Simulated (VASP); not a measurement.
# ScAlN2 (P4/mmm) in VASP: a series of runs, part 2 of 2

VASP 6.6.1.

## Step 3: Single point, r2SCAN

File POSCAR:

```
ScAlN2
1.0
    3.0457747422      0.0000000000      0.0000000000
    0.0000000000      3.0457747422      0.0000000000
    0.0000000000      0.0000000000      4.3191661640
Sc Al N
1 1 2
Direct
    0.0000000000      0.0000000000      0.0000000000
    0.5000000000      0.5000000000      0.5000000000
    0.0000000000      0.0000000000      0.5000000000
    0.5000000000      0.5000000000      0.0000000000
```

File INCAR.step1:

```
PREC     = Accurate       # precision mode
ENCUT    = 520            # plane-wave cutoff, eV
ISMEAR   = 0              # smearing method
SIGMA    = 0.01           # smearing width, eV
LREAL    = False          # projectors in reciprocal space
LASPH    = True           # aspherical terms in the spheres
NELM     = 80             # most SCF steps
NBANDS   = 20             # bands
GGA      = PE             # functional
ALGO     = Normal         # electronic algorithm
EDIFF    = 1E-4           # SCF threshold, eV
LWAVE    = True           # write WAVECAR
LCHARG   = False          # write CHGCAR
```

File INCAR.step2:

```
PREC     = Accurate       # precision mode
ENCUT    = 520            # plane-wave cutoff, eV
EDIFF    = 1E-6           # SCF threshold, eV
ISMEAR   = 0              # smearing method
SIGMA    = 0.01           # smearing width, eV
LREAL    = False          # projectors in reciprocal space
LASPH    = True           # aspherical terms in the spheres
NELM     = 80             # most SCF steps
ALGO     = Normal         # electronic algorithm
ISIF     = 2              # what is computed and relaxed
LWAVE    = False          # write WAVECAR
LCHARG   = True           # write CHGCAR
METAGGA  = R2SCAN         # meta-GGA
LMIXTAU  = True         
LELF     = True           # ELF
LVHAR    = True         
NBANDS   = 20             # bands
ISTART   = 1
```

File KPOINTS:

```
regular mesh
0
Gamma
  8 8 6
```

Potentials or basis: VASP PAW PBE potentials, release 64 (Sc_sv, Al, N).

Started as:

```bash
$ cat potpaw_PBE.64/Sc_sv/POTCAR potpaw_PBE.64/Al/POTCAR potpaw_PBE.64/N/POTCAR > POTCAR
$ cp INCAR.step1 INCAR
$ mpirun -np 1 vasp_std > vasp.out
$ cp INCAR.step2 INCAR
$ mpirun -np 1 vasp_std > vasp.out
```

OUTCAR:

```text
PREC = Accurate
   ENCUT = 520
   EDIFF = 1E-6
   ISMEAR = 0
   LREAL = False
   LASPH = True
   NELM = 80
   ISIF = 2
   METAGGA = R2SCAN
   ISTART = 1

 ion  position               nearest neighbor table
   1  0.000  0.000  0.000-   4 2.15   4 2.15   4 2.15   4 2.15   3 2.16   3 2.16   2 3.05   2 3.05
                             2 3.05   2 3.05   2 3.05   2 3.05   2 3.05   2 3.05
   2  0.500  0.500  0.500-   3 2.15   3 2.15   3 2.15   3 2.15   4 2.16   4 2.16   1 3.05   1 3.05
                             1 3.05   1 3.05   1 3.05   1 3.05   1 3.05   1 3.05
[... 751 lines left out ...]

 [... further k-points ...]
[... 5 lines left out ...]
  --------------------------------------------------------------------------------------
  -------------------------------------------------------------------------------------
  Total        0.2184728      0.2184728      0.2121859      0.0000000      0.0000000      0.0000000
  in kB        8.7359957      8.7359957      8.4846051      0.0000000      0.0000000      0.0000000
  external PRESSURE =       8.6521988 kB  Pullay stress =       0.0000000 kB

 VOLUME and BASIS-vectors are now :
 -----------------------------------------------------------------------------
  energy-cutoff  :      520.00
  volume of cell :       40.07
      direct lattice vectors                 reciprocal lattice vectors
     3.045774742  0.000000000  0.000000000     0.328323689  0.000000000  0.000000000
     0.000000000  3.045774742  0.000000000     0.000000000  0.328323689  0.000000000
     0.000000000  0.000000000  4.319166164     0.000000000  0.000000000  0.231526170

 POSITION                                       TOTAL-FORCE (eV/Angst)
 -----------------------------------------------------------------------------------
      0.00000      0.00000      0.00000         0.000000      0.000000      0.000000
      1.52289      1.52289      2.15958         0.000000      0.000000      0.000000
      0.00000      0.00000      2.15958         0.000000      0.000000      0.000000
      1.52289      1.52289      0.00000         0.000000      0.000000      0.000000
 -----------------------------------------------------------------------------------
    total drift:                                0.000000     -0.000000     -0.000000

  FREE ENERGIE OF THE ION-ELECTRON SYSTEM (eV)
  ---------------------------------------------------
  free  energy   TOTEN  =       -42.9095947911 eV

  energy  without entropy=      -42.9095947911  energy(sigma->0) =      -42.90959479
```

OSZICAR.step1:

```text
N       E                     dE             d eps       ncg     rms          rms(c)
DAV:   1     0.204963632597E+03    0.20496E+03   -0.11077E+04  2416   0.125E+03
DAV:   2    -0.164481681501E+02   -0.22141E+03   -0.21379E+03  2480   0.372E+02
DAV:   3    -0.378074791613E+02   -0.21359E+02   -0.20728E+02  3640   0.107E+02
DAV:   4    -0.383562131265E+02   -0.54873E+00   -0.54760E+00  3620   0.177E+01
DAV:   5    -0.383620716207E+02   -0.58585E-02   -0.58548E-02  3176   0.169E+00    0.184E+01
DAV:   6    -0.322244719910E+02    0.61376E+01   -0.25040E+01  3916   0.436E+01    0.756E+00
DAV:   7    -0.322236822745E+02    0.78972E-03   -0.14120E+00  3384   0.884E+00    0.529E+00
DAV:   8    -0.321759081261E+02    0.47774E-01   -0.19310E-01  3792   0.431E+00    0.692E-01
DAV:   9    -0.321714610995E+02    0.44470E-02   -0.11023E-02  3156   0.784E-01    0.420E-01
DAV:  10    -0.321712723174E+02    0.18878E-03   -0.10047E-02  3824   0.926E-01    0.239E-01
DAV:  11    -0.321710133125E+02    0.25900E-03   -0.79342E-04  3356   0.213E-01    0.598E-02
DAV:  12    -0.321709943951E+02    0.18917E-04   -0.85172E-05  2064   0.119E-01
   1 F= -.32170994E+02 E0= -.32170994E+02  d E =-.852950E-67
```

Wall time 84 s (1 thread of Intel Xeon Platinum 8488C (Sapphire Rapids), shared host); peak memory 0.19 GiB.

Results:

| Item | Value |
| --- | --- |
| Free energy | -42.9096 eV |
| Pressure | 0.9 GPa |
| Band gap on the k mesh | 1.13 eV, direct |

Levels at points of the mesh, in eV from the valence-band top:
```
           k point  band 10  band 11  band 12  band 13  band 14  band 15
(0.00, 0.00, 0.00)    -0.05     0.00     0.00     1.13     3.06     4.41
(0.50, 0.00, 0.00)    -2.99    -1.71    -1.33     4.99     5.26     5.81
(0.50, 0.50, 0.00)    -1.27    -1.27    -0.81     1.69     1.69     2.87
(0.00, 0.00, 0.50)    -2.27    -0.50    -0.50     1.40     5.11     5.82
(0.50, 0.00, 0.50)    -2.95    -1.69    -1.53     5.48     5.78     6.03
(0.50, 0.50, 0.50)    -2.93    -2.28    -2.28     4.47     4.47     6.38
```

Caveat: the PAW data sets were made with another functional, which shifts forces and pressure a little. A k mesh can miss the band edges.

## Step 4: Relaxation of cell and atoms, r2SCAN

This run uses another cell than the first one, of 9.77 Å³/atom, 0.975 times its volume.

File POSCAR:

```
ScAlN2
1.0
    3.0228810000      0.0000000000      0.0000000000
    0.0000000000      3.0228810000      0.0000000000
    0.0000000000      0.0000000000      4.2750000000
Sc Al N
1 1 2
Direct
    0.0000000000      0.0000000000      0.0000000000
    0.5000000000      0.5000000000      0.5000000000
    0.0000000000      0.0000000000      0.5000000000
    0.5000000000      0.5000000000      0.0000000000
```

File INCAR.step1:

```
SYSTEM = ScAlN2
  PREC = Accurate
  ENCUT = 600
  ISMEAR = 0
  SIGMA = 0.02
  LREAL = .FALSE.
  LASPH = .TRUE.
  NELM = 60
  GGA = PE
  ALGO = Normal
  EDIFF = 1E-4
  LWAVE = .TRUE.
  LCHARG = .FALSE.
```

File INCAR.step2:

```
SYSTEM = ScAlN2
  PREC = Accurate
  ENCUT = 600
  EDIFF = 1E-6
  ISMEAR = 0
  SIGMA = 0.02
  LREAL = .FALSE.
  LASPH = .TRUE.
  NELM = 60
  ALGO = Normal
  ISIF = 3
  LWAVE = .FALSE.
  LCHARG = .FALSE.
  METAGGA = R2SCAN
  LMIXTAU = .TRUE.
  IBRION = 2
  NSW = 100
  EDIFFG = -0.005
  ISTART = 1
```

File KPOINTS:

```
regular mesh
0
G
  8 8 6
  0 0 0
```

Started as:

```bash
$ cat potpaw_PBE.64/Sc_sv/POTCAR potpaw_PBE.64/Al/POTCAR potpaw_PBE.64/N/POTCAR > POTCAR
$ cp INCAR.step1 INCAR
$ mpirun -np 1 vasp_std > vasp.out
$ cp INCAR.step2 INCAR
$ mpirun -np 1 vasp_std > vasp.out
```

Wall time 7.7 min (1 thread of Intel Xeon Platinum 8488C (Sapphire Rapids), shared host); peak memory 0.21 GiB.

It converged, with:

```
Free energy                            : -42.9103 eV
Relaxed volume                         : 10.06 Å³/atom
Relaxed cell                           : a = 3.050 Å, b = 3.050 Å, c = 4.325 Å, α = 90.00°, β = 90.00°, γ = 90.00°
Space group after relaxing (to 0.05 Å) : P4/mmm (No. 123)
Energy gained by relaxing              : 6.5 meV/atom
Ionic steps                            : 8
Pressure after relaxing                : 0.0 GPa
Band gap on the k mesh                 : 1.14 eV, direct
```

The path:
| step | energy change (eV) | largest force (eV/Å) | pressure (GPa) | volume (Å³) |
| --- | --- | --- | --- | --- |
| 1 | 0.0000 | 0.0000 | 7.24 | 39.06 |
| 2 | 0.0064 | 0.0000 | -7.30 | 41.61 |
| 3 | -0.0258 | 0.0000 | -0.07 | 40.24 |
| 4 | -0.0258 | 0.0000 | 0.07 | 40.22 |
| 5 | -0.0259 | 0.0000 | 0.08 | 40.22 |
| 6 | -0.0259 | 0.0000 | 0.08 | 40.22 |
| 7 | -0.0259 | 0.0000 | -0.08 | 40.25 |
| 8 | -0.0259 | 0.0000 | 0.00 | 40.23 |

Final structure:
```cif
data_structure
_symmetry_space_group_name_H-M 'P 1'
_symmetry_Int_Tables_number 1
_cell_length_a 3.0500
_cell_length_b 3.0500
_cell_length_c 4.3248
_cell_angle_alpha 90.000
_cell_angle_beta 90.000
_cell_angle_gamma 90.000
_cell_volume 40.23
loop_
_atom_site_label
_atom_site_type_symbol
_atom_site_fract_x
_atom_site_fract_y
_atom_site_fract_z
_atom_site_occupancy
Sc1 Sc 0.00000 0.00000 0.00000 1
Al1 Al 0.50000 0.50000 0.50000 1
N1 N 0.00000 0.00000 0.50000 1
N2 N 0.50000 0.50000 0.00000 1
```

Levels at points of the mesh, in eV from the valence-band top:
```tsv
k point	band 10	band 11	band 12	band 13	band 14	band 15
(0.00, 0.00, 0.00)	-0.05	0.00	0.00	1.14	3.02	4.40
(0.50, 0.00, 0.00)	-2.97	-1.70	-1.32	4.98	5.24	5.78
(0.50, 0.50, 0.00)	-1.27	-1.27	-0.81	1.70	1.70	2.84
(0.00, 0.00, 0.50)	-2.26	-0.50	-0.50	1.41	5.09	5.80
(0.50, 0.00, 0.50)	-2.93	-1.68	-1.52	5.46	5.76	6.00
(0.50, 0.50, 0.50)	-2.92	-2.28	-2.28	4.46	4.46	6.35
```

Caveat: the PAW data sets were made with another functional, which shifts forces and pressure a little.

## Step 5: The runs side by side

```csv
task,cell,cutoff (eV),smearing,gap on the mesh (eV),pressure (GPa)
single point,"P4/mmm, 10.02 Å³/atom",520,gaussian 0.02 eV,1.13,0.9
single point,"P4/mmm, 10.02 Å³/atom",520,gaussian 0.01 eV,1.13,0.9
relaxation of cell and atoms,relaxed,600,gaussian 0.02 eV,1.14,0.0
```

Alike in all rows: level r2SCAN; potentials or basis VASP PAW PBE potentials, release 64 (Sc_sv, Al, N); no spin polarisation; k mesh 8 × 8 × 6.

Caveats: the PAW data sets were made with another functional, which shifts forces and pressure a little.

Total energies depend on the potentials used, so only differences within one code and one set of settings carry meaning.
